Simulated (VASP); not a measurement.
All values below come from PBEsol GGA, VASP's PBE PAW potentials (set 64) (plane waves; VASP).

A VASP calculation is set up with these files.

**KPOINTS**
```
kpoints
0
gamma
  8 8 8
0 0 0
```

File POSCAR:
```
LuN
3.3810890
  0.0000000000   0.7071067931   0.7071067931
  0.7071067931   0.0000000000   0.7071067931
  0.7071067931   0.7071067931   0.0000000000
Lu N
1 1
direct
  0.0000000000   0.0000000000   0.0000000000
  0.5000000000   0.5000000000   0.5000000000
```

INCAR:
```
ALGO=Normal
EDIFF=1E-6
ENCUT=400
GGA=PS
ISIF=2
ISMEAR=-1
LASPH=.TRUE.
LCHARG=.FALSE.
LMAXMIX=6
LREAL=.FALSE.
LWAVE=.FALSE.
NELM=100
PREC=Accurate
SIGMA=0.05
SYSTEM=LuN
```

POTCAR, in this order: Lu_3 N (PBE.64 set). Program: vasp_std.

The run wrote:

OSZICAR:
```
       N       E                     dE             d eps       ncg     rms          rms(c)
DAV:   1     0.318261830335E+02    0.31826E+02   -0.62483E+03  1038   0.128E+03
DAV:   2    -0.171880705164E+02   -0.49014E+02   -0.46690E+02  1150   0.466E+02
DAV:   3    -0.194333035239E+02   -0.22452E+01   -0.22207E+01  1067   0.791E+01
DAV:   4    -0.194567842397E+02   -0.23481E-01   -0.23447E-01  1075   0.458E+00
DAV:   5    -0.194570032111E+02   -0.21897E-03   -0.21890E-03  1043   0.324E-01    0.270E+01
DAV:   6    -0.175995780354E+02    0.18574E+01   -0.13452E+01  1078   0.364E+01    0.231E+01
DAV:   7    -0.175158995639E+02    0.83678E-01   -0.64603E-01  1122   0.869E+00    0.146E+01
DAV:   8    -0.175112766474E+02    0.46229E-02   -0.52245E-02  1006   0.440E+00    0.209E+00
DAV:   9    -0.175099703854E+02    0.13063E-02   -0.75506E-03  1027   0.671E-01    0.861E-01
DAV:  10    -0.175099580118E+02    0.12374E-04   -0.12234E-03  1125   0.352E-01    0.138E-01
DAV:  11    -0.175099431840E+02    0.14828E-04   -0.83218E-05  1173   0.106E-01    0.107E-02
DAV:  12    -0.175099433049E+02   -0.12093E-06   -0.13458E-06   486   0.147E-02
   1 F= -.17509943E+02 E0= -.17509720E+02  d E =-.446648E-03
```

OUTCAR:
```
------------------------ aborting loop because EDIFF is reached ----------------------------------------
  FORCE on cell =-STRESS in cart. coord.  units (eV):
  Direction    XX          YY          ZZ          XY          YZ          ZX
  --------------------------------------------------------------------------------------
  Total       -1.9975493     -1.9975493     -1.9975493      0.0000000     -0.0000000      0.0000000
  in kB     -117.0990183   -117.0990183   -117.0990183      0.0000000     -0.0000000      0.0000000
  external PRESSURE =    -117.0990183 kB  Pullay stress =       0.0000000 kB
  volume of cell :       27.33
      direct lattice vectors                 reciprocal lattice vectors
     0.000000000  2.390791000  2.390791000    -0.209135805  0.209135805  0.209135805
     2.390791000  0.000000000  2.390791000     0.209135805 -0.209135805  0.209135805
     2.390791000  2.390791000  0.000000000     0.209135805  0.209135805 -0.209135805
  FREE ENERGIE OF THE ION-ELECTRON SYSTEM (eV)
  ---------------------------------------------------
  free  energy   TOTEN  =       -17.5099433049 eV

  energy  without entropy=      -17.5094966568  energy(sigma->0) =      -17.50971998
```
(Selected blocks of OUTCAR.)

At this cut-off the stress carries a Pulay error, which pulls relaxed volumes low.

The structure comes from a computed database's LuN entry (Fm-3m); how it stands against other phases isn't given here. The cell was not relaxed at this level.
